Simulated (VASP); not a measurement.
Input:

```xyz
4
Lattice="2.3191 -4.0167 0.0000 2.3191 4.0167 0.0000 0.0000 0.0000 7.5781" Properties=species:S:1:pos:R:3 pbc="T T T"
Ag     2.3191    -1.3389     3.7896
Ag     2.3191     1.3389     0.0005
I      2.3191    -1.3389     6.6304
I      2.3191     1.3389     2.8413
```

These are r2SCAN meta-GGA, VASP's PBE PAW potentials (set 64) (plane waves; VASP) values and carry that method's errors. Run with 400 eV cut-off, 6×6×4 Γ-centred mesh, tetrahedra with Blöchl corrections, potentials Ag I.

The cores are frozen, which limits the accuracy of field gradients.

Q: Give the principal components of the electric field gradient (V/Å²) and the asymmetry η at each nucleus.

A: 
| atom | Vxx | Vyy | Vzz | η |
|---|---|---|---|---|
| Ag1 | -0.1 | 0.0 | 0.1 | - |
| Ag2 | -0.1 | 0.0 | 0.1 | - |
| I3 | -2.1 | -2.1 | 4.3 | 0.00 |
| I4 | -2.1 | -2.1 | 4.3 | 0.00 |

The compound is AgI in the wurtzite structure. It was relaxed first.
